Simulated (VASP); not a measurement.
Computed with PBEsol GGA, VASP's PBE PAW potentials (set 64) (plane waves; VASP 6.6.1).

VASP ran on this input.

**INCAR**
```
# general
SYSTEM  = CdHg3Se4
PREC    = Accurate
ENCUT   = 400
LREAL   = .FALSE.   # projection in real space or not
LASPH   = .TRUE.
ICHARG  = 11

# electronic loop
EDIFF   = 1E-7
NELM    = 100   # most electronic steps
ALGO    = Normal   # blocked Davidson
LMAXMIX = 6

# smearing
ISMEAR  = 0
SIGMA   = 0.05

# functional
GGA     = PS   # PBEsol

# output
LWAVE   = .FALSE.
LCHARG  = .FALSE.
LORBIT  = 11   # lm-projected
```

### POSCAR
```
CdHg3Se4
1
    6.1269548132    -0.0000000000     0.0000000000
    0.0000000000     6.1269548132    -0.0000000000
    0.0000000000     0.0000000000     6.1269548132
Hg Se Cd
3 4 1
Direct
  1.0000000000   1.0000000000   0.0000000000
  0.5000000000   0.5000000000   0.0000000000
  0.5000000000   1.0000000000   0.5000000000
  0.2488409219   0.2511590781   0.2511590781
  0.7511590781   0.7488409219   0.2511590781
  0.7511590781   0.2511590781   0.7488409219
  0.2488409219   0.7488409219   0.7488409219
  1.0000000000   0.5000000000   0.5000000000
```

KPOINTS:
```
k-points along high-symmetry lines
15
Line-mode
Reciprocal
  0.000000   0.000000   0.000000 ! GAMMA
  0.000000   0.500000   0.000000 ! X

  0.000000   0.500000   0.000000 ! X
  0.500000   0.500000   0.000000 ! M

  0.500000   0.500000   0.000000 ! M
  0.000000   0.000000   0.000000 ! GAMMA

  0.000000   0.000000   0.000000 ! GAMMA
  0.500000   0.500000   0.500000 ! R

  0.500000   0.500000   0.500000 ! R
  0.000000   0.500000   0.000000 ! X

  0.500000   0.500000   0.500000 ! R
  0.500000   0.500000   0.000000 ! M
```

POTCAR, in this order: Hg Se Cd (PBE.64 set). Program: vasp_std. Read from the step before: CHGCAR.

The resulting files:

**OSZICAR**
```
       N       E                     dE             d eps       ncg     rms          rms(c)
DAV:   1     0.450788125244E+03    0.45079E+03   -0.29553E+04  7756   0.122E+03
DAV:   2     0.728499448967E+01   -0.44350E+03   -0.43472E+03  8714   0.324E+02
DAV:   3    -0.193397797099E+02   -0.26625E+02   -0.26438E+02  9040   0.769E+01
DAV:   4    -0.196578656228E+02   -0.31809E+00   -0.31721E+00  8571   0.788E+00
DAV:   5    -0.196616401714E+02   -0.37745E-02   -0.37732E-02  8815   0.780E-01
DAV:   6    -0.196617030998E+02   -0.62928E-04   -0.62922E-04  8666   0.950E-02
DAV:   7    -0.196617046450E+02   -0.15452E-05   -0.15450E-05  8815   0.128E-02
DAV:   8    -0.196617046931E+02   -0.48058E-07   -0.47979E-07  6867   0.196E-03
   1 F= -.19661705E+02 E0= -.19659743E+02  d E =-.392318E-02
```

**OUTCAR**
```
 val. band max:        1.2089710377   @ k =   0.0000   0.0000   0.0000

 cond. band min:       1.2666487537   @ k =   0.0000   0.0357   0.0000



 k-point     1 :       0.0000    0.0000    0.0000
  band No.  band energies     occupation
      1     -11.9206      2.00000
      2     -11.3395      2.00000
      3     -11.3395      2.00000
      4     -11.3395      2.00000
      5      -6.7624      2.00000
      6      -6.7624      2.00000
      7      -6.7624      2.00000
      8      -6.7104      2.00000
      9      -6.7104      2.00000
     10      -5.5301      2.00000
     11      -5.5301      2.00000
     12      -5.5301      2.00000
     13      -5.4636      2.00000
     14      -5.3297      2.00000
     15      -5.3297      2.00000
     16      -5.2059      2.00000
     17      -5.2059      2.00000
     18      -5.2059      2.00000
     19      -4.9399      2.00000
     20      -4.9399      2.00000
     21      -4.8844      2.00000
     22      -4.7864      2.00000
     23      -4.7864      2.00000
     24      -4.7864      2.00000
     25      -3.7587      2.00000
     26      -3.7587      2.00000
     27      -3.1957      2.00000
     28      -0.9579      2.00000
     29      -0.9579      2.00000
     30      -0.9579      2.00000
     31      -0.8859      2.00000
     32      -0.8859      2.00000
     33      -0.8859      2.00000
     34       0.5346      2.00000
     35       1.2090      1.54556
     36       1.2090      1.54556
     37       1.2090      1.54556
     38       3.8803      0.00000
     39       3.8803      0.00000
     40       4.1641      0.00000
     41       4.1641      0.00000
     42       4.1641      0.00000
     43       4.6960      0.00000

 k-point     2 :       0.0000    0.0357    0.0000
  band No.  band energies     occupation
      1     -11.9188      2.00000
      2     -11.3414      2.00000
      3     -11.3395      2.00000
      4     -11.3395      2.00000
      5      -6.7630      2.00000
      6      -6.7624      2.00000
...
```

The two band edges printed in OUTCAR don't bound a real gap. The 72 electrons would fill 36 bands, but bands 35 to 37 are degenerate at Γ, so the gap is zero at this level. The smearing fills all three by more than half there, and so the top one is counted as valence at Γ and as conduction at the next k-point.

The density is held fixed in this step, so its total energy and stress have no physical meaning. Unless said otherwise, spin-orbit coupling is left out, though it shifts the bands of the heavy elements here.

The structure was generated: CdHg3Se4 was put into an ordered model structure (P-43m), which need not be its known phase. It was relaxed first.
